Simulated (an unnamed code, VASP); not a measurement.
# ZrS2 (1T-ZrS2 monolayer) in two plane-wave programs, part 2 of 2

One calculation is typed for both programs; each brings its own data sets. How far apart do they land? Of the first pair: The structure shown is the start of the unnamed-code relaxation below; VASP solves that cell, so the two are compared at the walk's first step.

VASP 6.6.1 and the unnamed code.

So far: The structure; the unnamed code: relaxation, LDA; VASP: single point, LDA, start cell, pair 1.

## (3) VASP: single point, LDA, start cell, pair 1 (continued)

Level of this step: LDA; plane waves and PAW (S, Zr_sv) (VASP).

Numbers of over 12 decimals in the logs are rounded to 6 here.

From OUTCAR (step 3):

```text
ion  position               nearest neighbor table
   1  0.667  0.333  0.299-   3 2.64   3 2.64   3 2.64
   2  0.333  0.667  0.404-   3 2.64   3 2.64   3 2.64
   3  0.000  0.000  0.351-   2 2.64   2 2.64   1 2.64   1 2.64   2 2.64   1 2.64

  LATTYP: Found a hexagonal cell.
 ALAT       =     3.6800000000
 C/A-ratio  =     8.1797847826

 Subroutine GETGRP returns: Found 12 space group operations
 (whereof  6 operations were pure point group operations)

The static configuration has the point symmetry C_3v.
 The point group associated with its full space group is D_3d.

 Found     19 irreducible k-points:

   k-points           NKPTS =     19   k-points in BZ     NKDIM =     19   number of bands    NBANDS=     18

   dimension x,y,z NGX =    24 NGY =   24 NGZ =  196
   dimension x,y,z NGXF=    48 NGYF=   48 NGZF=  392

   ENCUT  =  400.0 eV  29.40 Ry    5.42 a.u.   6.00  6.00 49.09*2*pi/ulx,y,z

   NELECT =      24.0000    total number of electrons

 k-points in reciprocal lattice and weights: Automatic mesh
   0.00000000  0.00000000  0.00000000       0.007
   0.08333333 -0.00000000  0.00000000       0.042
   0.16666667  0.00000000  0.00000000       0.042
   0.25000000 -0.00000000  0.00000000       0.042
   0.33333333  0.00000000  0.00000000       0.042
   0.41666667  0.00000000  0.00000000       0.042
   0.50000000 -0.00000000  0.00000000       0.021
   0.08333333  0.08333333  0.00000000       0.042
   0.16666667  0.08333333  0.00000000       0.083
[...]
0.33333333  0.25000000  0.00000000       0.083
   0.33333333  0.33333333  0.00000000       0.014

 dipolmoment           0.000000      0.000000      0.000005 electrons x Angstroem

 average (electrostatic) potential at core
       1 -95.2654       2 -95.2654       3 -88.2786

 E-fermi :  -4.0689

 k-point     1 :       0.0000    0.0000    0.0000
  band No.  band energies     occupation
    ...
      8      -6.6204      2.00000
      9      -6.6204      2.00000
     10      -5.4336      2.00000
     11      -4.3922      1.99689
     12      -4.3922      1.99689
     13      -2.8959      0.00000
     14      -2.8959      0.00000
     15      -2.4260      0.00000
     16       0.1251      0.00000
     17       0.1252      0.00000
    ...

 k-point     2 :       0.0833   -0.0000    0.0000
  band No.  band energies     occupation
    ...
      8      -6.8257      2.00000
      9      -6.5862      2.00000
     10      -5.2539      2.00000
     11      -4.8688      2.00000
     12      -4.5847      1.99993
     13      -2.8660      0.00000
     14      -2.6740      0.00000
     15      -2.2979      0.00000
     16      -0.1470      0.00000
     17       0.1059      0.00000
    ...

 k-point     3 :       0.1667    0.0000    0.0000
  band No.  band energies     occupation
    ...
      8      -7.1623      2.00000
      9      -6.5091      2.00000
     10      -5.7878      2.00000
     11      -5.0449      2.00000
     12      -4.9266      2.00000
     13      -3.0121      0.00000
     14      -2.2502      0.00000
     15      -1.9903      0.00000
     16      -0.4296      0.00000
     17       0.1002      0.00000
    ...

  Total       -4.0202005     -4.0201992     -5.4466422     -0.0000000     -0.0000000     -0.0000000
  in kB      -18.2449380    -18.2449324    -24.7185807     -0.0000000     -0.0000000     -0.0000000
  external PRESSURE =     -20.4028171 kB  Pullay stress =       0.0000000 kB

  energy-cutoff  :      400.00
  volume of cell :      353.03
      direct lattice vectors                 reciprocal lattice vectors
     3.680000000  0.000000000  0.000000000     0.271739130  0.156888684  0.000000000
    -1.840000000  3.186973000  0.000000000     0.000000000  0.313777368  0.000000000
     0.000000000  0.000000000 30.101608000     0.000000000  0.000000000  0.033220817

 POSITION                                       TOTAL-FORCE (eV/Angst)
 -----------------------------------------------------------------------------------
      1.84000      1.06232      9.00000        -0.000000     -0.000000      1.716057
     -0.00000      2.12465     12.15080         0.000000      0.000000     -1.716057
      0.00000      0.00000     10.57540         0.000000      0.000000     -0.000000
 -----------------------------------------------------------------------------------
    total drift:                               -0.000000     -0.000000      0.000089

  FREE ENERGIE OF THE ION-ELECTRON SYSTEM (eV)
  ---------------------------------------------------
  free  energy   TOTEN  =       -22.9225907815 eV

  energy  without entropy=      -22.9225526395  energy(sigma->0) =      -22.92257171

 vacuum level on the upper side and lower side of the slab         2.140         2.140

 total charge
# of ion       s       p       d       tot
------------------------------------------
    1        1.347   2.345   0.000   3.692
    2        1.347   2.345   0.000   3.692
    3        2.167   6.006   1.388   9.561
--------------------------------------------------
tot          4.861  10.696   1.388  16.945

[... 3 further parts left out ...]
```

## (4) Side by side

Known differences besides the potentials themselves: the two LDA forms differ slightly; the unnamed code cuts the interaction across the vacuum, VASP repeats the sheet with a dipole correction (LDIPOL); the cutoff is 420 eV in the unnamed code and 400 eV in VASP; VASP's log shows a relativistic correction to its local exchange, the unnamed code's none. Total energies have different zeros and are not compared.

Forces (eV/Å; atoms numbered as in POSCAR):

| atom | unnamed code x, y, z | VASP x, y, z |
| --- | --- | --- |
| S1 | 0.000, 0.000, 1.731 | 0.000, 0.000, 1.716 |
| S2 | 0.000, 0.000, -1.731 | 0.000, 0.000, -1.716 |
| Zr3 | 0.000, 0.000, 0.000 | 0.000, 0.000, 0.000 |

The forces differ by 7.2 meV/Å r.m.s., which is 0.9 % of the r.m.s. force of 0.809 eV/Å (both taken over all components). Where the cell holds vacuum, a pressure given here is an average over it and none of the material.

## (5) the unnamed code: relaxation, LDA

This run makes the geometry at which the two programs are then compared.

The structure compared here is the end of the unnamed-code relaxation.

This is the run of step 2 again, met here at its other cell.

## (6) VASP: single point, LDA, relaxed cell, pair 2

The same cell, functional (in two slightly different forms), mesh and smearing now go to VASP, with its own data sets.

Contents of INCAR:

```
SYSTEM = ZrS2
PREC = Accurate
ENCUT = 400
EDIFF = 1E-06
NELM = 120
ISMEAR = -1
SIGMA = 0.05
LREAL = .FALSE.
ALGO = Normal
GGA = CA
NBANDS = 18
LASPH = .TRUE.
LORBIT = 11
LWAVE = .FALSE.
LCHARG = .FALSE.
ISIF = 2
LDIPOL = .TRUE.
IDIPOL = 3
DIPOL = 0.5 0.5 0.351
LVHAR = .TRUE.
GGA_COMPAT = .FALSE.
EFERMI = MIDGAP
NELMDL = -8
```

Contents of POSCAR:

```
ZrS2
1.0
    3.6055920444      0.0000000000      0.0000000000
   -1.8027960222      3.1225343062      0.0000000000
    0.0000000000      0.0000000000     30.1016082638
S Zr
2 1
Direct
    0.6666666667      0.3333333333      0.3034500093
    0.3333333333      0.6666666667      0.3991969704
    0.0000000000      0.0000000000      0.3513234898
```

Contents of KPOINTS:

```
Automatic mesh
0
Gamma
12 12 1
0 0 0
```

Potentials, in the order of the species: S and Zr_sv (LDA family, release 64).

On the command line:

```
$ mpirun -np 1 vasp_std
```

Output:

```text
[... set-up lines as in an earlier step ...]
 entering main loop
       N       E                     dE             d eps       ncg     rms          rms(c)
DAV:   1     0.142867011266E+03    0.14287E+03   -0.93959E+03   908   0.794E+02
DAV:   2    -0.551440403504E+01   -0.14838E+03   -0.14413E+03   924   0.199E+02
DAV:   3    -0.247887268579E+02   -0.19274E+02   -0.19238E+02  1232   0.637E+01
DAV:   4    -0.252459287409E+02   -0.45720E+00   -0.45655E+00  1006   0.943E+00
[...]
DAV:  24    -0.232483947894E+02   -0.21334E-05   -0.51408E-08   674   0.643E-04    0.259E-04
DAV:  25    -0.232483966118E+02   -0.18224E-05   -0.33457E-08   642   0.516E-04    0.308E-04
DAV:  26    -0.232483972074E+02   -0.59556E-06   -0.51367E-09   594   0.265E-04
   1 F= -.23248397E+02 E0= -.23248395E+02  d E =-.348865E-05
```

OUTCAR, selected parts (step 6):

```text
  Total        0.0143397      0.0143397      0.0138180     -0.0000000     -0.0000000     -0.0000000
  in kB        0.0677917      0.0677917      0.0653253     -0.0000000     -0.0000000     -0.0000000
  external PRESSURE =       0.0669695 kB  Pullay stress =       0.0000000 kB

 POSITION                                       TOTAL-FORCE (eV/Angst)
 -----------------------------------------------------------------------------------
      1.80280      1.04084      9.13433        -0.000000     -0.000000     -0.020126
     -0.00000      2.08169     12.01647         0.000000      0.000000      0.020126
      0.00000      0.00000     10.57540        -0.000000     -0.000000     -0.000000
 -----------------------------------------------------------------------------------
    total drift:                                0.000000     -0.000000      0.000005

  FREE ENERGIE OF THE ION-ELECTRON SYSTEM (eV)
  ---------------------------------------------------
  free  energy   TOTEN  =       -23.2483972074 eV

  energy  without entropy=      -23.2483937187  energy(sigma->0) =      -23.24839546

[... 1 part as in an earlier step ...]

[... 2 further parts left out ...]
[key lines of the parts left out:]
E-fermi :  -3.8511
```

## (7) Side by side

The two programs side by side:

| quantity | unnamed code | VASP | difference |
| --- | --- | --- | --- |
| gap on the k mesh (eV) | 0.963 | 0.957 | +0.006 |

The largest component of a force difference here is 21 meV/Å. A gap on the mesh is an upper bound, since the band edges may lie between its points. Where the cell holds vacuum, a pressure given here is an average over it and none of the material.

## (8) What came out

| Item | Value |
| --- | --- |
| r.m.s. force difference (single point, LDA, start cell, pair 1) | 0.89 % of the r.m.s. force |
| difference in gap on the k mesh (single point, LDA, relaxed cell, pair 2) | 0.0062 eV |
| r.m.s. force difference (single point, LDA, relaxed cell, pair 2) | 10.0 meV/Å |

In words: The r.m.s. force difference is 10.0 meV/Å (single point, LDA, relaxed cell, pair 2), within the 12 meV/Å picked in this series as the mark of a large difference. Such differences can come from data sets, numerical settings and the points named under the comparisons, not from the functional's error against experiment.

[Lines on the potential files, build, host, timing and source positions are cut from VASP's logs without a mark.]

[Logs are printed without paths, hosts, clocks, repeated set-up lines and the standing remarks that a program may print on its own settings, such as how far it seeks lower states.]

[Hosts, paths, dates, database ids (printed as entryN), source tags and the programs' standing remarks are cut or masked in the printed files.]

[VASP runs that did not converge can be left out without a line of their own.]
